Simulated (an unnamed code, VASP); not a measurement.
# K (ladder K chain) in two plane-wave programs

Wanted: the spread between two codes on one cell, functional and k mesh. The structure shown is the start of the unnamed-code relaxation below; VASP solves that cell, so the two are compared at the walk's first step.

Calculated with the unnamed code; plane waves, with VASP 6.6.1 beside it; PBE, LDA and RPBE.

## 1. The structure

The cell holds 2 atoms: 2 K. Its edges and angles: a = 13.500 Å, b = 12.000 Å, c = 3.973 Å, α = 90.0°, β = 90.0°, γ = 90.0°. Vacuum lies along a and b. The structure's axis is c.

## 2. The unnamed code: relaxation, PBE

The unnamed code runs on its default PAW (the set named soft_2) files.

The two programs are compared at the cell with which this relaxation starts, whose forces are those of its first step.

input.yaml reads:

```yaml
crystal:
  lattice:
    - [13.5, 0.0, 0.0]
    - [0.0, 12.0, 0.0]
    - [0.0, 0.0, 3.97271]
  atoms:
    - { symbol: K, position: [0.37429037, 0.5, 0.0] }
    - { symbol: K, position: [0.62570963, 0.5, 0.5] }
kpoints:
  mp_grid: { grid: [1, 1, 21] }
scf:
  occupations: { method: fermi_dirac, width: 0.05 }
hamiltonian:
  xc: pbe
relax:
  cell: { fix: [a, b, alpha, beta, gamma] }
  max_steps: 60
```

Command:

```
dft run input.yaml --threads 8 --pin off --max-ram 16384MiB --backend cpu --events-out ev --progress --plain --runs-dir out
```

Numbers of over 12 decimals in the logs are rounded to 6 here.

The log of the run:

```text
Engine: dft, aarch64-unknown-linux-gnu
Pseudopotentials: kind: paw
Pseudopotential: K, paw, valence charge 9, recommended cutoff 420 eV (normal), K.paw
Functional definition: PBE
  parameter kappa = 0.804
  parameter beta = 0.066725
  exchange = pbe_x(kappa = kappa, mu = beta*pi^2/3)
  correlation = pbe_c(beta = beta)
Crystal: 2 atoms, lattice volume = 643.579 Å³
Basis set: ecut = 420 eV, 12561 PW (Γ), exchange–correlation on 192×162×54 points (8 copies of the dense FFT grid, shifted against one another)
Bands: 13, of which v1, the nominal top of the filled ones, is band 9 counted from 1 (8 counted from 0)
Symmetry: 8 space group operations
Space group: Pmma (ITA 51), of the structure as read, at distance tolerance 8.6e-5 Å
k-points: 11 of 21
Non-local potential: K, projectors of the file, l = 0: 3, l = 1: 2, l = 2: 2
PAW form: soft (Blöchl's): semilocal exchange-correlation on the pseudo side does not see the compensation charge
PAW one-centre angular grid: K, 110 points (default); XC on 64 Gauss nodes
Initial density: superposition of atomic densities (neutral atoms: chi_scale 0, normalization atom), corrected by the library's trained network
Initial wavefunctions: pseudopotential atomic-orbital guess
Functional: x = pbe(κ = 0.804, μ = 0.219515), c = pbe(β = 0.066725)
SCF iter   1: F=—  HF=-3074.643359 eV  |F-HF|=—  |Δ(HF+E_count)|=         —  Δρ=3.85e-4  dr2=8.81e-3  ethr=1.77e-3  ⟨swp⟩=7.5  Hψ=1022  notcnv=0
preconditioner: auto → LDOS  [metal: Δε(μ)=0.128 eV  Ē_g=2.015 eV  σ=0.050 eV  W_gap=0.49  n_scr=30 (ndim 8)  ℏωp=2.1 eV  f_vac=0.653  D(μ)=2.07/eV (n_scr^D=8)  β→1.0]
SCF iter   2: F=—  HF=-3074.647074 eV  |F-HF|=—  |Δ(HF+E_count)|=   3.72e-3  Δρ=1.58e-4  dr2=8.75e-4  ethr=4.89e-5  ⟨swp⟩=2.3  Hψ=289  notcnv=0
SCF iter   3: F=—  HF=-3074.647244 eV  |F-HF|=—  |Δ(HF+E_count)|=   1.70e-4  Δρ=1.43e-4  dr2=2.12e-4  ethr=4.86e-6  ⟨swp⟩=2.8  Hψ=239  notcnv=0
SCF iter   4: F=—  HF=-3074.647209 eV  |F-HF|=—  |Δ(HF+E_count)|=   3.53e-5  Δρ=4.00e-5  dr2=1.87e-5  ethr=1.18e-6  ⟨swp⟩=2.0  Hψ=227  notcnv=0
SCF iter   5: F=—  HF=-3074.647337 eV  |F-HF|=—  |Δ(HF+E_count)|=   1.28e-4  Δρ=1.83e-5  dr2=3.12e-6  ethr=1.04e-7  ⟨swp⟩=2.0  Hψ=224  notcnv=0
SCF iter   6: F=—  HF=-3074.647337 eV  |F-HF|=—  |Δ(HF+E_count)|=   7.56e-7  Δρ=4.60e-6  dr2=4.21e-7  ethr=1.73e-8  ⟨swp⟩=2.0  Hψ=222  notcnv=0
SCF iter   7: F=-3074.647338 eV  HF=-3074.647338 eV  |F-HF|=4.34e-8  |Δ(HF+E_count)|=   3.38e-7  Δρ=2.13e-6  dr2=5.44e-8  ethr=5.56e-10  ⟨swp⟩=4.7  Hψ=482  notcnv=0
SCF 1 converged in 7 iterations: F = -3074.647338 eV  dr2 = 5.44e-8
  greatest PAW one-centre occupation: 0.989 electrons in one spin orbital (limit 2), on the K atom at site 1 (counted from 0), in its partial waves of l = 0
relax step   1: F+E_penalty+E_count = -3074.64733787 eV  Δ(F+E_penalty+E_count) = +0.000e0 eV  max|allowed force component| = 3.545e-1 eV/Å  Δτ_max = 0.0000 Å  P = +0.238 GPa  Ω = 643.579 Å³  fix = [a, b, alpha, beta, gamma]  reactions: a +0.322, b -0.013 GPa  (7 SCF iters, dr2 threshold 1.00e-7 eV, accepted)
[...]
relax step   2: F+E_penalty+E_count = -3074.69657474 eV  Δ(F+E_penalty+E_count) = -4.924e-2 eV  max|allowed force component| = 2.685e-1 eV/Å  Δτ_max = 0.0560 Å  P = +0.195 GPa  Ω = 649.771 Å³  energy of the carried Pulay correction = -6.308e-6 eV  fix = [a, b, alpha, beta, gamma]  reactions: a +0.255, b -0.013 GPa  (5 SCF iters, dr2 threshold 2.00e-7 eV, accepted)
[...]
relax step   5: F+E_penalty+E_count = -3074.81408156 eV  Δ(F+E_penalty+E_count) = -2.997e-3 eV  max|allowed force component| = 3.853e-3 eV/Å  Δτ_max = 0.0714 Å  P = +0.008 GPa  Ω = 709.365 Å³  energy of the carried Pulay correction = -6.407e-5 eV  fix = [a, b, alpha, beta, gamma]  reactions: a +0.017, b -0.014 GPa  (6 SCF iters, dr2 threshold 7.12e-8 eV, accepted)
[...]
relax step   6: F+E_penalty+E_count = -3074.81466330 eV  Δ(F+E_penalty+E_count) = -5.817e-4 eV  max|allowed force component| = 1.170e-3 eV/Å  Δτ_max = 0.0187 Å  P = +0.007 GPa  Ω = 714.386 Å³  energy of the carried Pulay correction = -6.871e-5 eV  fix = [a, b, alpha, beta, gamma]  reactions: a +0.021, b -0.014 GPa  (8 SCF iters, accepted)
[...]
relax step   7: F+E_penalty+E_count = -3074.81487082 eV  Δ(F+E_penalty+E_count) = -2.075e-4 eV  max|allowed force component| = 8.382e-5 eV/Å  Δτ_max = 0.0069 Å  P = +0.002 GPa  Ω = 719.453 Å³  energy of the carried Pulay correction = -7.335e-5 eV  fix = [a, b, alpha, beta, gamma]  reactions: a +0.019, b -0.014 GPa  (8 SCF iters, accepted)
[...]
relax step   8: F+E_penalty+E_count = -3074.81509833 eV  Δ(F+E_penalty+E_count) = -2.275e-4 eV  max|allowed force component| = 3.871e-5 eV/Å  Δτ_max = 0.0000 Å  P = +0.003 GPa  Ω = 719.453 Å³  fix = [a, b, alpha, beta, gamma]  reactions: a +0.019, b -0.014 GPa  stress off target by 3.37e-3 GPa on what of the cell is left free  SCF on the basis re-selected at this cell (its energy is not comparable with the rows above)  (6 SCF iters)
basis re-selected at this cell: Δ(F+E_penalty+E_count) = -2.275e-4 eV, ΔP = +0.001 GPa vs the last step (what re-selecting the basis moved, of the pressure what is left beyond the Pulay correction that the steps carried, after the strain that the cell walked since its last selection, with what the two solves' SCF thresholds leave and, on support functions, any second-order correction that the steps lacked; it is no measure of the basis error at this ecutwfc). The dense FFT grid was sized anew with the basis: this SCF ran on 96×81×30 points, the steps before it on 96×81×27, so part of this shift can come from that change (see relax.cell in the input reference). [rest of the remark cut]
SCF converged after 6 iterations
Free energy (F): -3074.815098 eV
Harris-Foulkes:  -3074.815098 eV  (|F-HF|=2.27e-12)
Internal energy: -3074.793371 eV  (E = F + TS)
E sigma→0 (E₀):  -3074.804235 eV
Entropy (-TS):   -0.021727 eV (-10.864 meV/atom)
Fermi energy:    -1.358155 eV
--- Per-component energies (eV) ---
  E_band       = -348.460925
  E_kinetic    = 503.499877
  E_local      = -2660.380490  (includes V_loc(G=0)·N_el)
  E_nonlocal   = 26.205286
  E_hartree    = 1082.449523
  E_xc         = -266.568930
  E_vxc        = -324.815329  (∫ρ·V_xc dr)
  E_paw        = -1563.742453  (= ΣΔE_a)
  E_vpaw       = -57.869360  (= ΣTr[D̂ρ^β])
  E_aug_tail   = -0.000007  (compensation charges beyond the density's cutoff)
  E_ewald      = -196.256176
  E_smearing   = -0.021727  (= −TS)
  E_closure    = -0.000000  (closes the sum)
  Σ components = -3074.815098   (vs F -3074.815098, Δ=0.00e0)
--- Forces (eV/Å), atoms counted from 1 ---
  atom   1  K     -0.00003871     0.00000000     0.00000000
  atom   2  K      0.00003871     0.00000000     0.00000000
  max |Σ_I F_I| component: 0.00e0 eV/Å
--- Stress (GPa, compression-positive) ---
        0.018620       0.000000       0.000000
        0.000000      -0.013639       0.000000
        0.000000       0.000000       0.003373
  P = ⅓ Tr σ = 0.0028 GPa (0.028 kbar)
--- Relaxed structure (7 steps of the walk, 7 accepted, 1 SCFs on fresh bases) ---
  F+E_penalty+E_count = -3074.81509833 eV   max|allowed force component| = 3.871e-5 eV/Å   (the final SCF, on the basis selected at the relaxed cell)
  cell:  # Å, volume = 719.4529 Å³
    - [13.5, 0.0, 0.0]
    - [0.0, 12.0, 0.0]
    - [0.0, 0.0, 4.441067]
  atoms:
    - { symbol: K, position: [0.353652, 0.5, 0.0] }
    - { symbol: K, position: [0.646348, 0.5, 0.5] }
```

Wall time 7.4 s (8 threads of Arm Neoverse V2, shared host); peak memory 0.94 GiB.

## 3. VASP: single point, PBE, start cell

The same cell, functional, mesh and smearing now go to VASP, with its own data sets.

Lines of VASP's logs that name or quote its potential files are left out.

INCAR reads:

```
SYSTEM = K
PREC = Accurate
ENCUT = 400
EDIFF = 1E-06
NELM = 120
ISMEAR = -1
SIGMA = 0.05
LREAL = .FALSE.
ALGO = Normal
GGA = PE
NBANDS = 15
LORBIT = 11
LWAVE = .FALSE.
LCHARG = .FALSE.
ISIF = 2
LASPH = .TRUE.
GGA_COMPAT = .FALSE.
KPAR = 2
```

POSCAR reads:

```
K
1.0
   13.5000000000      0.0000000000      0.0000000000
    0.0000000000     12.0000000000      0.0000000000
    0.0000000000      0.0000000000      3.9727100000
K
2
Direct
    0.3742903704      0.5000000000      1.0000000000
    0.6257096296      0.5000000000      0.5000000000
```

KPOINTS reads:

```
Automatic mesh
0
Gamma
1 1 21
0 0 0
```

Potentials, in the order of the species: K_sv (PBE family, release 64).

Command:

```
mpirun -np 2 vasp_std
```

The log of the run:

```text
[banner, memory and clock lines left out]
running    2 mpi-ranks, on    1 nodes
 distrk:  each k-point on    1 cores,    2 groups
 distr:  one band on    1 cores,    1 groups

 POSCAR found type information on POSCAR K
 POSCAR found :  1 types and       2 ions
 LDA part: xc-table for (Slater+PW92), standard interpolation
 POSCAR, INCAR and KPOINTS ok, starting setup
 FFT: planning ... GRIDC
 FFT: planning ... GRID_SOFT
 FFT: planning ... GRID
 WAVECAR not read
 entering main loop
       N       E                     dE             d eps       ncg     rms          rms(c)
DAV:   1     0.757394242587E+02    0.75739E+02   -0.62805E+03   490   0.615E+02
DAV:   2     0.871012667263E+01   -0.67029E+02   -0.65796E+02   422   0.167E+02
DAV:   3    -0.837784216444E-01   -0.87939E+01   -0.87512E+01   513   0.410E+01
DAV:   4    -0.125153266054E+01   -0.11678E+01   -0.11653E+01   568   0.127E+01
DAV:   5    -0.126343481472E+01   -0.11902E-01   -0.11861E-01   487   0.130E+00    0.342E+00
DAV:   6    -0.120588707959E+01    0.57548E-01   -0.95471E-02   456   0.165E+00    0.174E+00
DAV:   7    -0.117731200443E+01    0.28575E-01   -0.93921E-02   428   0.119E+00    0.244E-01
DAV:   8    -0.117374185186E+01    0.35702E-02   -0.82369E-03   442   0.777E-01    0.102E-01
DAV:   9    -0.117267481186E+01    0.10670E-02   -0.26471E-03   477   0.192E-01    0.849E-02
DAV:  10    -0.117247817015E+01    0.19664E-03   -0.15889E-03   393   0.186E-01    0.384E-02
DAV:  11    -0.117265925632E+01   -0.18109E-03   -0.54213E-04   414   0.150E-01    0.299E-02
DAV:  12    -0.117338640122E+01   -0.72714E-03   -0.51348E-04   379   0.889E-02    0.162E-02
DAV:  13    -0.117377652675E+01   -0.39013E-03   -0.15321E-04   400   0.593E-02    0.717E-03
DAV:  14    -0.117393646576E+01   -0.15994E-03   -0.47269E-05   421   0.208E-02    0.478E-03
DAV:  15    -0.117404638759E+01   -0.10992E-03   -0.37106E-05   319   0.192E-02    0.261E-03
DAV:  16    -0.117406166364E+01   -0.15276E-04   -0.30612E-06   375   0.876E-03    0.128E-03
DAV:  17    -0.117406833470E+01   -0.66711E-05   -0.32770E-06   354   0.621E-03    0.112E-03
DAV:  18    -0.117406863788E+01   -0.30318E-06   -0.43169E-07   389   0.563E-03
   1 F= -.11740686E+01 E0= -.11657337E+01  d E =-.166700E-01
```

Hardware: 2 MPI ranks of Intel Xeon Platinum 8488C (Sapphire Rapids), shared host.

OUTCAR, selected parts (step 3):

```text
ion  position               nearest neighbor table
   1  0.374  0.500  0.000-
   2  0.626  0.500  0.500-

  LATTYP: Found a simple orthorhombic cell.
 ALAT       =     3.9727100000
 B/A-ratio  =     3.0206080988
 C/A-ratio  =     3.3981841111

 Subroutine GETGRP returns: Found  8 space group operations
 (whereof  4 operations were pure point group operations)

The static configuration has the point symmetry C_2v.
 The point group associated with its full space group is D_2h.

 Found     11 irreducible k-points:

   k-points           NKPTS =     11   k-points in BZ     NKDIM =     11   number of bands    NBANDS=     15

   dimension x,y,z NGX =    90 NGY =   80 NGZ =   28
   dimension x,y,z NGXF=   180 NGYF=  160 NGZF=   56

   ENCUT  =  400.0 eV  29.40 Ry    5.42 a.u.  22.02 19.57  6.48*2*pi/ulx,y,z

   NELECT =      18.0000    total number of electrons

 k-points in reciprocal lattice and weights: Automatic mesh
   0.00000000  0.00000000  0.00000000       0.048
   0.00000000  0.00000000  0.04761905       0.095
   0.00000000  0.00000000  0.09523810       0.095
   0.00000000  0.00000000  0.14285714       0.095
   0.00000000  0.00000000  0.19047619       0.095
   0.00000000  0.00000000  0.23809524       0.095
   0.00000000  0.00000000  0.28571429       0.095
   0.00000000  0.00000000  0.33333333       0.095
   0.00000000  0.00000000  0.38095238       0.095
   0.00000000  0.00000000  0.42857143       0.095
   0.00000000  0.00000000  0.47619048       0.095

 average (electrostatic) potential at core
       1 -41.5239       2 -41.5239

 E-fermi :  -1.6726

 k-point     1 :       0.0000    0.0000    0.0000
  band No.  band energies     occupation
    ...
      6     -17.6687      2.00000
      7     -17.6479      2.00000
      8     -17.6151      2.00000
      9      -3.1234      2.00000
     10      -1.8900      1.97448
     11      -1.1051      0.00002
     12      -0.7720      0.00000
     13      -0.1040      0.00000
     14      -0.0946      0.00000
     15       0.3373      0.00000

 k-point     2 :       0.0000    0.0000    0.0476
  band No.  band energies     occupation
    ...
      6     -17.6714      2.00000
      7     -17.6492      2.00000
      8     -17.6190      2.00000
      9      -3.0967      2.00000
     10      -1.8638      1.95726
     11      -1.0893      0.00002
     12      -0.7553      0.00000
     13      -0.0814      0.00000
     14      -0.0787      0.00000
     15       0.3575      0.00000

 k-point     3 :       0.0000    0.0000    0.0952
  band No.  band energies     occupation
    ...
      6     -17.6807      2.00000
      7     -17.6522      2.00000
      8     -17.6305      2.00000
      9      -3.0172      2.00000
     10      -1.7859      1.81208
     11      -1.0419      0.00001
     12      -0.7054      0.00000
     13      -0.0316      0.00000
     14      -0.0137      0.00000
     15       0.4178      0.00000

  Total        1.2817741     -0.0635015      1.6258129      0.0000000      0.0000000      0.0000000
  in kB        3.1909515     -0.1580858      4.0474292      0.0000000      0.0000000      0.0000000
  external PRESSURE =       2.3600983 kB  Pullay stress =       0.0000000 kB

  energy-cutoff  :      400.00
  volume of cell :      643.58
      direct lattice vectors                 reciprocal lattice vectors
    13.500000000  0.000000000  0.000000000     0.074074074  0.000000000  0.000000000
     0.000000000 12.000000000  0.000000000     0.000000000  0.083333333  0.000000000
     0.000000000  0.000000000  3.972710000     0.000000000  0.000000000  0.251717342

 POSITION                                       TOTAL-FORCE (eV/Angst)
 -----------------------------------------------------------------------------------
      5.05292      6.00000      0.00000        -0.355439      0.000000      0.000000
      8.44708      6.00000      1.98636         0.355439      0.000000      0.000000
 -----------------------------------------------------------------------------------
    total drift:                                0.000000      0.000000     -0.000000

  FREE ENERGIE OF THE ION-ELECTRON SYSTEM (eV)
  ---------------------------------------------------
  free  energy   TOTEN  =        -1.1740686379 eV

  energy  without entropy=       -1.1573986760  energy(sigma->0) =       -1.16573366

 total charge
# of ion       s       p       d       tot
------------------------------------------
    1        1.997   5.538   0.006   7.541
    2        1.997   5.538   0.006   7.541
--------------------------------------------------
tot          3.994  11.076   0.012  15.082

[... 3 further parts left out ...]
```

## 4. Comparison

Known differences besides the potentials themselves: the cutoff is 420 eV in the unnamed code and 400 eV in VASP. Total energies have different zeros and are not compared.

Forces (eV/Å; atoms numbered as in POSCAR):

```csv
atom,"unnamed code x, y, z","VASP x, y, z"
K1,"-0.355, 0.000, 0.000","-0.355, 0.000, 0.000"
K2,"0.355, 0.000, 0.000","0.355, 0.000, 0.000"
```

The forces differ by 0.5 meV/Å r.m.s., which is 0.3 % of the r.m.s. force of 0.205 eV/Å (both taken over all components).

## 5. The unnamed code: relaxation, LDA

The two programs are compared at the cell with which this relaxation starts, whose forces are those of its first step.

The structure compared here is the start of the unnamed-code relaxation; VASP solves that cell, so the two are compared at the walk's first step.

input.yaml, the sections that differ from step 2:

```yaml
crystal:
  lattice:
    - [13.5, 0.0, 0.0]
    - [0.0, 12.0, 0.0]
    - [0.0, 0.0, 3.97271]
  atoms:
    - { symbol: K, position: [0.37429037, 0.5, 0.0], spin: 0.5 }
    - { symbol: K, position: [0.62570963, 0.5, 0.5], spin: 0.5 }
magnetization:
  spin_polarized: true
hamiltonian:
  xc: lda
# kpoints, scf, relax: as in step 2
```

Command:

```
dft run input.yaml --threads 8 --pin off --max-ram 16384MiB --backend cpu --events-out ev --progress --plain --runs-dir out
```

The log of the run:

```text
[...]
Crystal: 2 atoms, lattice volume = 643.579 Å³
Basis set: ecut = 420 eV, 12561 PW (Γ)
Bands: 14, of which v1, the nominal top of the filled ones, is band 9 counted from 1 (8 counted from 0)
Symmetry: 8 space group operations
[...]
k-points: 11 of 21
[...]
Starting moments: Σ|m| = 1 μB on 2 of 2 sites
[...]
0.000000       0.000000       0.001767
  P = ⅓ Tr σ = 0.0029 GPa (0.029 kbar)
--- Relaxed structure (7 steps of the walk, 7 accepted, 1 SCFs on fresh bases) ---
[...]
cell:  # Å, volume = 681.0679 Å³
    - [13.5, 0.0, 0.0]
    - [0.0, 12.0, 0.0]
    - [0.0, 0.0, 4.204123]
  atoms:
    - { symbol: K, position: [0.357856, 0.500000, 0.0] }
    - { symbol: K, position: [0.642144, 0.500000, 0.500000] }
[key lines of the parts left out:]
SCF converged after 5 iterations
Magnetization: -0.0000 μB (9.0000 up, 9.0000 down)
Free energy (F): -2991.637734 eV
Fermi energy:    -1.469494 eV
```

Run time: 13 s. Hardware: 8 threads of Arm Neoverse V2, shared host; peak memory 0.95 GiB.

(Continued in part 2 of 2.)

[Lines on the potential files, build, host, timing and source positions are cut from VASP's logs without a mark.]

[Logs are printed without paths, hosts, clocks, repeated set-up lines and the standing remarks that a program may print on its own settings, such as how far it seeks lower states.]

[Hosts, paths, dates, database ids (printed as entryN), source tags and the programs' standing remarks are cut or masked in the printed files.]

[VASP runs that did not converge can be left out without a line of their own.]
